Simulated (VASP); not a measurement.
Calculation: PBEsol GGA, VASP's PBE PAW potentials (set 64) (plane waves; VASP).

The input files of a VASP run:

INCAR:
```
! general
SYSTEM =Cr3GaN
PREC   =Accurate
ENCUT  =400
LREAL  =.FALSE.
LASPH  =.TRUE.

! electronic loop
EDIFF  =1E-6
NELM   =100
ALGO   =Normal
LMAXMIX=4

! smearing
ISMEAR =0
SIGMA  =0.136

! functional
GGA    =PS

! spin
ISPIN  =2

! ions
ISIF   =2

! output
LWAVE  =.FALSE.
LCHARG =.FALSE.
LORBIT =11
```

### POSCAR
```
Cr3GaN
1
    3.7526160000     0.0000000000     0.0000000000
    0.0000000000     3.7526160000     0.0000000000
    0.0000000000     0.0000000000     3.7526160000
Cr Ga N
3 1 1
Direct
  0.5000000000   0.0000000000   0.5000000000
  0.0000000000   0.5000000000   0.5000000000
  0.5000000000   0.5000000000   0.0000000000
  0.0000000000   0.0000000000   0.0000000000
  0.5000000000   0.5000000000   0.5000000000
```

KPOINTS:
```
Regular mesh
0
Gamma
  7 7 7
0 0 0
```

POTCAR, in this order: Cr_pv Ga_d N (PBE.64 set). Program: vasp_std. The INCAR's line for the spin-polarised start is left out here.

The resulting files:

File OSZICAR:
```
       N       E                     dE             d eps       ncg     rms          rms(c)
DAV:   1     0.553675688520E+03    0.55368E+03   -0.24995E+04  3309   0.193E+03
DAV:   2     0.899656968894E+01   -0.54468E+03   -0.52280E+03  2973   0.516E+02
DAV:   3    -0.475370829334E+02   -0.56534E+02   -0.54340E+02  3316   0.161E+02
DAV:   4    -0.497988232143E+02   -0.22617E+01   -0.22386E+01  3383   0.332E+01
DAV:   5    -0.498780732747E+02   -0.79250E-01   -0.79207E-01  3893   0.551E+00    0.391E+01
DAV:   6    -0.448771248768E+02    0.50009E+01   -0.52120E+01  3486   0.555E+01    0.108E+01
DAV:   7    -0.443968035444E+02    0.48032E+00   -0.74274E+00  3249   0.249E+01    0.929E+00
DAV:   8    -0.444265291824E+02   -0.29726E-01   -0.70441E-01  3327   0.505E+00    0.409E+00
DAV:   9    -0.444430312591E+02   -0.16502E-01   -0.21720E-01  3553   0.315E+00    0.105E+00
DAV:  10    -0.444461120280E+02   -0.30808E-02   -0.40039E-02  3411   0.152E+00    0.495E-01
DAV:  11    -0.444485593675E+02   -0.24473E-02   -0.58625E-03  4425   0.490E-01    0.169E-01
DAV:  12    -0.444486733789E+02   -0.11401E-03   -0.44911E-04  3660   0.126E-01    0.793E-02
DAV:  13    -0.444486872900E+02   -0.13911E-04   -0.48984E-05  4297   0.475E-02    0.306E-02
DAV:  14    -0.444486872209E+02    0.69163E-07   -0.94705E-06  3466   0.245E-02
   1 F= -.44448687E+02 E0= -.44429696E+02  d E =-.379817E-01  mag=    -0.0025
```

**OUTCAR**
```
------------------------ aborting loop because EDIFF is reached ----------------------------------------
  FORCE on cell =-STRESS in cart. coord.  units (eV):
  Direction    XX          YY          ZZ          XY          YZ          ZX
  --------------------------------------------------------------------------------------
  Total        0.9643032      0.9643032      0.9643032      0.0000000      0.0000000      0.0000000
  in kB       29.2362602     29.2362602     29.2362602      0.0000000      0.0000000      0.0000000
  external PRESSURE =      29.2362602 kB  Pullay stress =       0.0000000 kB
  volume of cell :       52.84
      direct lattice vectors                 reciprocal lattice vectors
     3.752616000  0.000000000  0.000000000     0.266480770  0.000000000  0.000000000
     0.000000000  3.752616000  0.000000000     0.000000000  0.266480770  0.000000000
     0.000000000  0.000000000  3.752616000     0.000000000  0.000000000  0.266480770
 POSITION                                       TOTAL-FORCE (eV/Angst)
 -----------------------------------------------------------------------------------
      1.87631      0.00000      1.87631         0.000000      0.000000      0.000000
      0.00000      1.87631      1.87631         0.000000      0.000000      0.000000
      1.87631      1.87631      0.00000         0.000000      0.000000      0.000000
      0.00000      0.00000      0.00000         0.000000      0.000000      0.000000
      1.87631      1.87631      1.87631         0.000000      0.000000      0.000000
 -----------------------------------------------------------------------------------
    total drift:                                0.000000     -0.000000     -0.000000
  FREE ENERGIE OF THE ION-ELECTRON SYSTEM (eV)
  ---------------------------------------------------
  free  energy   TOTEN  =       -44.4486872209 eV

  energy  without entropy=      -44.4107055536  energy(sigma->0) =      -44.42969639

 total charge

# of ion       s       p       d       tot
------------------------------------------
    1        0.336   6.413   4.407  11.156
    2        0.336   6.413   4.407  11.156
    3        0.336   6.413   4.407  11.156
    4        0.873   0.953  10.015  11.841
    5        1.274   2.557   0.000   3.831
--------------------------------------------------
tot          3.154  22.749  23.236  49.139

 magnetization (x)

# of ion       s       p       d       tot
------------------------------------------
    1       -0.000  -0.000  -0.001  -0.001
    2       -0.000  -0.000  -0.001  -0.001
    3       -0.000  -0.000  -0.001  -0.001
    4        0.000   0.000  -0.000   0.000
    5        0.000   0.000   0.000   0.000
--------------------------------------------------
tot          0.000   0.000  -0.003  -0.003
```
(Selected blocks of OUTCAR.)

At this cut-off the stress carries a Pulay error, which pulls relaxed volumes low. The run has a spin-polarised start. Other spin orders were not tried in this run.

The structure comes from a computed database's Cr3GaN entry (Pm-3m); how it stands against other phases isn't given here. The cell was not relaxed at this level: it is the database's cell with the lattice scaled by 0.98, so its volume is 5.9 % smaller than that entry's.
